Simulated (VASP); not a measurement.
Write the native input for VASP 6.6.1 that does the following.

```
Task                   : single point
Functional             : PBE
Potentials or basis    : VASP PAW PBE potentials, release 64 (Cs_sv, Al, F)
Cutoff                 : 520 eV
k mesh                 : 3 × 3 × 3
Occupations            : fermi-dirac, width 0.05 eV
Spin                   : no spin polarisation
Dipole correction      : no
Further INCAR settings : ALGO = Fast; EDIFF = 1e-06; NBANDS = 47
```

The structure of Cs3AlF6 lies in POSCAR:

```
Cs3AlF6
1.0
   -0.0430590000      4.5663020000      4.6449740000
    4.7192650000     -0.0241220000      4.6260370000
    4.6376510000      4.4657510000      0.0574920000
Cs Al F
3 1 6
Direct
    0.7425434898      0.7514085782      0.7524509663
    0.2571511652      0.2279163656      0.2446598385
    0.0032493676      0.9932356917      0.0085005271
    0.5113478228      0.4972459288      0.4877477451
    0.3039513354      0.6916201086      0.6903001689
    0.7040772138      0.2834380788      0.7192236880
    0.6875311580      0.2972745953      0.3250951421
    0.2915441273      0.7067758097      0.3094528366
    0.6892935189      0.6993733098      0.3051332036
    0.2967101400      0.2991021445      0.6955841998
```

The cell was built by a generator and needn't be a form met in nature.

One way to write it, as run:

INCAR

```
  PREC = Accurate
  ENCUT = 520
  EDIFF = 1E-6
  ISMEAR = -1
  SIGMA = 0.05
  LREAL = False
  LASPH = True
  NELM = 100
  ALGO = Fast
  ISIF = 2
  LWAVE = False
  LCHARG = False
  GGA = PE
  NBANDS = 47
```

KPOINTS

```
Automatic mesh
0
Gamma
  3 3 3
```

Potentials or basis: VASP PAW PBE potentials, release 64 (Cs_sv, Al, F).

Launch:

```sh
$ cat potpaw_PBE.64/Cs_sv/POTCAR potpaw_PBE.64/Al/POTCAR potpaw_PBE.64/F/POTCAR > POTCAR
$ mpirun -np 1 vasp_std > vasp.out
```

It gave:

```yaml
Pressure: 3.3 GPa
Largest_force: 2.793 eV/Å
Band_gap_on_the_k_mesh: 6.42 eV, direct
```

Caveat: spin-orbit coupling is left out, which moves the levels of the heavy elements; forces of over 1 eV/Å show positions far from the minimum, so gaps and moduli don't describe the material at rest.

It took 2.4 min on 1 thread of Intel(R) Xeon(R) Platinum 8488C (Sapphire Rapids), with other jobs on the host, peak memory 0.38 GiB.
